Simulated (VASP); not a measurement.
An input for Quantum ESPRESSO's pw.x (written as the equivalent of a VASP run, and not itself run):

```
&CONTROL
  calculation = 'scf'
  pseudo_dir = './pseudo'
  outdir = './out'
  tprnfor = .true.
  tstress = .true.
/
&SYSTEM
  ibrav = 0
  nat = 6
  ntyp = 2
  ecutwfc = 80
  occupations = 'smearing'
  smearing = 'fermi-dirac'
  degauss = 0.000735
  input_dft = 'pbe'
/
&ELECTRONS
  conv_thr = 7.3e-08
  electron_maxstep = 100
/
ATOMIC_SPECIES
  Mo 95.950 Mo.upf
  S 32.060 S.upf
CELL_PARAMETERS angstrom
     1.5800000   -2.7366400    0.0000000
     1.5800000    2.7366400    0.0000000
     0.0000000    0.0000000   12.3000000
ATOMIC_POSITIONS crystal
  Mo   0.3427760  0.6900350  0.2537040
  Mo   0.6823180  0.3480170  0.7501690
  S    0.3200320  0.6685450  0.8748780
  S    0.6687790  0.3172110  0.3765590
  S    0.6621710  0.3316810  0.1215580
  S    0.3239240  0.6445100  0.6231320
K_POINTS automatic
  5 5 1 0 0 0
```

### Question
Write the VASP files for the same calculation (PBE).

### Answer
This is not unique; one that fits is 
**KPOINTS**
```
Automatic mesh
0
Gamma
5 5 1
0 0 0
```

### POSCAR
```
MoS2
1
    1.5800000000    -2.7366400000     0.0000000000
    1.5800000000     2.7366400000     0.0000000000
    0.0000000000     0.0000000000    12.3000000000
Mo S
2 4
Direct
  0.3427760000   0.6900350000   0.2537040000
  0.6823180000   0.3480170000   0.7501690000
  0.3200320000   0.6685450000   0.8748780000
  0.6687790000   0.3172110000   0.3765590000
  0.6621710000   0.3316810000   0.1215580000
  0.3239240000   0.6445100000   0.6231320000
```

### INCAR
```
! general
SYSTEM  = MoS2
PREC    = Accurate
ENCUT   = 300   ! plane-wave cut-off (eV)
LREAL   = F   ! projection in real space or not
LASPH   = T   ! aspherical one-centre terms

! electronic loop
EDIFF   = 1E-6   ! SCF stop (eV)
NELM    = 100
ALGO    = Normal
LMAXMIX = 4   ! l cut-off of mixed one-centre charges

! smearing
ISMEAR  = -1
SIGMA   = 0.01   ! width (eV)

! functional
GGA     = PE

! ions
ISIF    = 2   ! forces and stress, cell fixed

! output
LWAVE   = F
LCHARG  = F
```

POTCAR, in this order: Mo_sv S (PBE.64 set). Program: vasp_std.

What does not carry over: the potentials are each code's own (VASP's PAW set, PseudoDojo norm-conserving files in pw.x), so ENCUT and ecutwfc are chosen apart and not converted; conv_thr bounds pw.x's estimated SCF error, while EDIFF bounds the energy change between steps.

The structure is a typed MoS2 crystal. The cell was not relaxed at this level, atoms are displaced from their ideal sites. The k-mesh is coarse (spacing up to 0.51 per Å, 2π included), so the numbers may not be converged in it.
